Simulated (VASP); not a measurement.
A 63-atom supercell of SiC (zinc blende) holds O on the C site with a neighbouring Si vacancy in charge state +1. It is relaxed twice, with the total moment held at 1 and at 3 μB. Calculation: PBE GGA, VASP's PBE PAW potentials (set 64) (plane waves; VASP). Numerical set-up: PREC = Normal, LREAL = Auto, ISYM = 0, NELECT = 253.0, EDIFF = 1E-5, 400 eV cut-off, 1×1×1 Γ-centred mesh, Gaussian smearing of 0.050 eV, potentials Si C O.

The cell is charged, with a uniform compensating background. The supercell is sampled at Γ alone, which is coarse: total energies, pressure and levels can be off, energies of defects by several tenths of an eV.

**Question.** Which spin state lies lower, and by how much?

**Answer.** The state with 1 μB lies lower, by 0.49 eV.

The cell is a supercell with a defect, built from SiC (zinc blende).
